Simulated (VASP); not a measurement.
Computed with PBE GGA, VASP's PBE PAW potentials (set 64) (plane waves; VASP).

VASP input:

### KPOINTS
```
Automatic mesh
0
Gamma
12 12 12
0 0 0
```

INCAR:
```
SYSTEM  =  CoGa
PREC  =  Accurate; ENCUT  =  480; LREAL  =  .False.
LASPH  =  .True.
EDIFF  =  1E-7; NELM  =  100; ALGO  =  Normal
LMAXMIX  =  4
ISMEAR  =  1; SIGMA  =  0.1
GGA  =  PE
ISIF  =  2
LWAVE  =  .False.; LCHARG  =  .False.
```

File POSCAR:
```
CoGa
1
    2.8789744464     0.0000000000    -0.0287897445
    0.0000000000     2.8789744464     0.0000000000
   -0.0287897445     0.0000000000     2.8789744464
Ga Co
1 1
Direct
  0.5000000000   0.5000000000   0.5000000000
  0.0000000000   0.0000000000   0.0000000000
```

POTCAR, in this order: Ga_d Co (PBE.64 set). Program: vasp_std.

The resulting files:

### OSZICAR
```
       N       E                     dE             d eps       ncg     rms          rms(c)
DAV:   1     0.955465919086E+02    0.95547E+02   -0.10395E+04  9517   0.250E+03
DAV:   2    -0.668664417697E+01   -0.10223E+03   -0.99887E+02  9366   0.346E+02
DAV:   3    -0.113817843843E+02   -0.46951E+01   -0.46774E+01 10409   0.794E+01
DAV:   4    -0.114543446462E+02   -0.72560E-01   -0.72539E-01 12405   0.927E+00
DAV:   5    -0.114561287908E+02   -0.17841E-02   -0.17841E-02 10923   0.125E+00    0.959E+00
DAV:   6    -0.125393493009E+02   -0.10832E+01   -0.22718E+01 10186   0.635E+01    0.116E+01
DAV:   7    -0.104977446609E+02    0.20416E+01   -0.94158E+00  9311   0.470E+01    0.173E+00
DAV:   8    -0.104824490669E+02    0.15296E-01   -0.24617E-01 10708   0.545E+00    0.666E-01
DAV:   9    -0.104759272226E+02    0.65218E-02   -0.21040E-02 12329   0.230E+00    0.141E-01
DAV:  10    -0.104756565064E+02    0.27072E-03   -0.66841E-04 11738   0.367E-01    0.701E-02
DAV:  11    -0.104756463324E+02    0.10174E-04   -0.97170E-05 13010   0.178E-01    0.146E-02
DAV:  12    -0.104756453028E+02    0.10297E-05   -0.64759E-06 13722   0.432E-02    0.303E-03
DAV:  13    -0.104756452017E+02    0.10109E-06   -0.43985E-07 10259   0.997E-03    0.145E-03
DAV:  14    -0.104756451218E+02    0.79888E-07   -0.12181E-07  5510   0.629E-03
   1 F= -.10475645E+02 E0= -.10475849E+02  d E =0.610777E-03
```

### OUTCAR
```
------------------------ aborting loop because EDIFF is reached ----------------------------------------
  FORCE on cell =-STRESS in cart. coord.  units (eV):
  Direction    XX          YY          ZZ          XY          YZ          ZX
  --------------------------------------------------------------------------------------
  Total        0.0981572      0.1009438      0.0981572      0.0000000      0.0000000      0.3333814
  in kB        6.5911722      6.7782905      6.5911722      0.0000000      0.0000000     22.3862794
  external PRESSURE =       6.6535450 kB  Pullay stress =       0.0000000 kB
  volume of cell :       23.86
      direct lattice vectors                 reciprocal lattice vectors
     2.878974446  0.000000000 -0.028789744     0.347380648  0.000000000  0.003473806
     0.000000000  2.878974446  0.000000000     0.000000000  0.347345910  0.000000000
    -0.028789744  0.000000000  2.878974446     0.003473806  0.000000000  0.347380648
 POSITION                                       TOTAL-FORCE (eV/Angst)
 -----------------------------------------------------------------------------------
      1.42509      1.43949      1.42509         0.000000      0.000000      0.000000
      0.00000      0.00000      0.00000        -0.000000      0.000000      0.000000
 -----------------------------------------------------------------------------------
    total drift:                                0.000000      0.000000     -0.000000
  FREE ENERGIE OF THE ION-ELECTRON SYSTEM (eV)
  ---------------------------------------------------
  free  energy   TOTEN  =       -10.4756451218 eV

  energy  without entropy=      -10.4762558989  energy(sigma->0) =      -10.47584871
```
(Selected blocks of OUTCAR.)

OUTCAR:
```
 val. band max:        9.8043769675   @ k =   0.5000   0.1667   0.4167

 cond. band min:       9.8279024292   @ k =   0.2500   0.5000  -0.0000


 Fermi energy:         9.8077694603

 k-point     1 :       0.0000    0.0000    0.0000
  band No.  band energies     occupation
      1      -5.3992      2.00000
      2      -5.3988      2.00000
      3      -5.0592      2.00000
      4      -5.0538      2.00000
      5      -5.0482      2.00000
      6      -2.2939      2.00000
      7       7.2355      2.00000
      8       7.2373      2.00000
      9       9.0288      2.00000
     10       9.0420      2.00000
     11       9.0585      2.00000
     12      14.9210      0.00000
     13      14.9801      0.00000
     14      15.0497      0.00000
     15      20.8217      0.00000

 k-point     2 :       0.0833    0.0000    0.0000
  band No.  band energies     occupation
      1      -5.3954      2.00000
      2      -5.3806      2.00000
      3      -5.0629      2.00000
      4      -5.0605      2.00000
      5      -5.0496      2.00000
      6      -2.1627      2.00000
      7       7.2122      2.00000
      8       7.2506      2.00000
      9       8.9534      2.00000
     10       8.9549      2.00000
     11       9.0469      2.00000
     12      14.0070      0.00000
     13      15.2119      0.00000
     14      15.2200      0.00000
     15      20.8452      0.00000

 k-point     3 :       0.1667    0.0000   -0.0000
  band No.  band energies     occupation
      1      -5.3855      2.00000
      2      -5.3319      2.00000
      3      -5.0791      2.00000
      4      -5.0785      2.00000
      5      -5.0474      2.00000
      6      -1.7687      2.00000
      7       7.0624      2.00000
      8       7.2909      2.00000
      9       8.7364      2.00000
     10       8.7371      2.00000
     11       9.0463      2.00000
     12      12.2558      0.00000
     13      15.8636      0.00000
     14      15.8672      0.00000
     15      20.9187      0.00000
...
```

The compound is CoGa in the CsCl type structure. This cell was strained or had an atom moved on purpose. The run is not spin-polarised, so no magnetic state was tried.
